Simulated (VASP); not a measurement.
These are PBE GGA, VASP's PBE PAW potentials (set 64) (plane waves; VASP) values and carry that method's errors.

A VASP calculation is set up with these files.

File POSCAR:
```
MgS
3.6966540
  0.0000000000   0.7187058892   0.6953141949
  0.6897131839   0.0000000000   0.6953141949
  0.6897131839   0.7187058892   0.0000000000
Mg S
1 1
Direct
  0.0000000000   0.0000000000   0.0000000000
  0.4942240000   0.5057760000   0.5057760000
```

### INCAR
```
SYSTEM = MgS
PREC = Accurate; ENCUT = 400; LREAL = F
LASPH = T
EDIFF = 1E-6; NELM = 100; ALGO = Normal
ISMEAR = 0; SIGMA = 0.05
GGA = PE
ISIF = 2
LWAVE = F; LCHARG = F
```

### KPOINTS
```
kpoints
0
Gamma
  8 8 8
```

POTCAR, in this order: Mg S (PBE.64 set). Program: vasp_std.

Output of the run:

File OSZICAR:
```
       N       E                     dE             d eps       ncg     rms          rms(c)
DAV:   1     0.187437834271E+02    0.18744E+02   -0.32816E+03  1616   0.654E+02
DAV:   2    -0.811473647675E+01   -0.26859E+02   -0.25167E+02  2120   0.984E+01
DAV:   3    -0.888520251933E+01   -0.77047E+00   -0.77047E+00  1824   0.225E+01
DAV:   4    -0.888843811131E+01   -0.32356E-02   -0.32356E-02  2384   0.163E+00
DAV:   5    -0.888844225145E+01   -0.41401E-05   -0.41401E-05  1968   0.471E-02    0.446E+00
DAV:   6    -0.852595769532E+01    0.36248E+00   -0.92658E-01  1552   0.480E+00    0.353E+00
DAV:   7    -0.848510906591E+01    0.40849E-01   -0.23878E-01  1888   0.262E+00    0.234E+00
DAV:   8    -0.848528850340E+01   -0.17944E-03   -0.12982E-02  1720   0.959E-01    0.891E-01
DAV:   9    -0.848512356204E+01    0.16494E-03   -0.52036E-04  1912   0.186E-01    0.268E-01
DAV:  10    -0.848516321882E+01   -0.39657E-04   -0.13660E-04  2200   0.775E-02    0.138E-02
DAV:  11    -0.848516103322E+01    0.21856E-05   -0.18835E-05  1792   0.226E-02    0.926E-03
DAV:  12    -0.848516106445E+01   -0.31224E-07   -0.38997E-07  1064   0.547E-03
   1 F= -.84851611E+01 E0= -.84851611E+01  d E =-.115661E-15
```

OUTCAR:
```
------------------------ aborting loop because EDIFF is reached ----------------------------------------
  FORCE on cell =-STRESS in cart. coord.  units (eV):
  Direction    XX          YY          ZZ          XY          YZ          ZX
  --------------------------------------------------------------------------------------
  Total        0.8633471     -0.1358693      0.6157683      0.0000000      0.0000000      0.0000000
  in kB       39.7227033     -6.2513643     28.3315710      0.0000000      0.0000000      0.0000000
  external PRESSURE =      20.6009700 kB  Pullay stress =       0.0000000 kB
  volume of cell :       34.82
      direct lattice vectors                 reciprocal lattice vectors
     0.000000000  2.656807000  2.570336000    -0.196106809  0.188195831  0.194527097
     2.549631000  0.000000000  2.570336000     0.196106809 -0.188195831  0.194527097
     2.549631000  2.656807000  0.000000000     0.196106809  0.188195831 -0.194527097
 POSITION                                       TOTAL-FORCE (eV/Angst)
 -----------------------------------------------------------------------------------
      0.00000      0.00000      0.00000         0.120323      0.000000      0.000000
      2.57908      2.65681      2.57034        -0.120323      0.000000      0.000000
 -----------------------------------------------------------------------------------
    total drift:                                0.000001     -0.000000     -0.000000
  FREE ENERGIE OF THE ION-ELECTRON SYSTEM (eV)
  ---------------------------------------------------
  free  energy   TOTEN  =        -8.4851610644 eV

  energy  without entropy=       -8.4851610644  energy(sigma->0) =       -8.48516106
```
(Selected blocks of OUTCAR.)

The compound is MgS in the rock salt structure. The cell was not relaxed at this level, atoms are displaced from their ideal sites.
